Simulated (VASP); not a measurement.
A convergence study with VASP on Pt (fcc): a few settings are varied, all else stays as given below, so the limit is that of these other settings. The cell's lengths are 1 % over those of the tabulated start, so it is off equilibrium.

```
Pt
1.0
    0.00000     1.97960     1.97960
    1.97960     0.00000     1.97960
    1.97960     1.97960     0.00000
Pt
1
Cartesian
  0.00000   0.00000   0.00000
```

All values below come from PBEsol GGA, VASP's PBE PAW potentials (set 64) (plane waves; VASP 6.6.1). The last row used: LREAL = Auto, 600 eV cut-off, 14×14×14 Γ-centred mesh, first-order Methfessel-Paxton smearing of 0.10 eV, potentials Pt.

| setting | E (eV/atom) | pressure (GPa) | plane waves |
|---|---|---|---|
| ENCUT = 300, LREAL = .FALSE., PREC = Normal | -6.9637 | -9.57 | 193 |
| ENCUT = 400, LREAL = .FALSE., PREC = Normal | -6.9569 | -8.90 | 295 |
| ENCUT = 500, LREAL = .FALSE., PREC = Normal | -6.9570 | -8.91 | 411 |
| ENCUT = 600, LREAL = .FALSE., PREC = Normal | -6.9570 | -8.83 | 533 |
| ENCUT = 500, LREAL = .FALSE., PREC = Accurate | -6.9570 | -8.91 | 411 |
| ENCUT = 600, LREAL = .FALSE., PREC = Accurate | -6.9570 | -8.83 | 533 |
| ENCUT = 300, LREAL = Auto, PREC = Normal | -6.9651 | -8.94 | 193 |
| ENCUT = 400, LREAL = Auto, PREC = Normal | … | … | 295 |
| ENCUT = 500, LREAL = Auto, PREC = Normal | -6.9577 | -8.82 | 411 |
| ENCUT = 600, LREAL = Auto, PREC = Normal | -6.9577 | -8.78 | 533 |
| ENCUT = 300, LREAL = Auto, PREC = Accurate | -6.9640 | -9.61 | 193 |
| ENCUT = 400, LREAL = Auto, PREC = Accurate | -6.9570 | -8.90 | 295 |
| ENCUT = 500, LREAL = Auto, PREC = Accurate | … | … | 411 |
| ENCUT = 600, LREAL = Auto, PREC = Accurate | -6.9578 | -8.89 | 533 |

### Question
Fill in the missing entries.

### Answer

- ENCUT = 400, LREAL = Auto, PREC = Normal, E (eV/atom): -6.9573
- ENCUT = 400, LREAL = Auto, PREC = Normal, pressure (GPa): -8.73
- ENCUT = 500, LREAL = Auto, PREC = Accurate, E (eV/atom): -6.9575
- ENCUT = 500, LREAL = Auto, PREC = Accurate, pressure (GPa): -8.85

Left out are rungs that failed or repeat a setting and relaxations that didn't move; long series are thinned to 24 rows.

The compound is Pt in the fcc structure. The cell was not relaxed at this level.
